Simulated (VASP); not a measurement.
Here is a VASP 6.6.1 calculation.

INCAR

```
SYSTEM = LaSI
PREC = Accurate ; ENCUT = 520
EDIFF = 1E-6 ; ISMEAR = 0
SIGMA = 0.02 ; LREAL = .False.
LASPH = .True. ; NELM = 60
ALGO = Fast ; ISIF = 2
LWAVE = .False. ; LCHARG = .False.
LDIPOL = .True. ; IDIPOL = 3
DIPOL = 0.5 0.5 0.500 ; GGA = PE
IVDW = 12 ; NBANDS = 19
```

The input KPOINTS:

```
regular mesh
0
Gamma
  6 6 1
  0 0 0
```

The input POSCAR:

```
LaSI
1.0
    4.4283471340      0.0000000000      0.0000000000
   -2.2141735670      3.8350611148      0.0000000000
    0.0000000000      0.0000000000     32.0000000000
La S I
1 1 1
Direct
    0.0000000000      0.0000000000      0.5109402237
    0.3333333333      0.6666666667      0.5445094078
    0.6666666667      0.3333333333      0.4445503685
```

Potentials or basis: VASP PAW PBE potentials, release 64 (La, S, I).

Command:

```bash
$ cat potpaw_PBE.64/La/POTCAR potpaw_PBE.64/S/POTCAR potpaw_PBE.64/I/POTCAR > POTCAR
$ mpirun -np 1 vasp_std > vasp.out
```

Question: What does it give for the band gap on the k mesh?

Answer: 3.36 eV, indirect (least direct gap 3.50 eV).

Question: What does it give for the dispersion energy per atom?

Answer: -0.206 eV.

Question: Estimate the largest force.

Answer: 0.008 eV/Å.

Forces in eV/Å, atoms in the order of the input:
```
La   0.000  0.000  0.006
S    0.000  0.000 -0.008
I    0.000  0.000  0.002
```

Caveat: spin-orbit coupling is left out, which moves the levels of the heavy elements. Expect the measured gap to be larger: semilocal functionals such as PBE lack the derivative discontinuity.

The PBE+D3(BJ) single point behind this (3 atoms in its input) needed 14 min (wall time) on one MPI rank of Intel Xeon Platinum 8488C (Sapphire Rapids). The host was shared with other jobs.
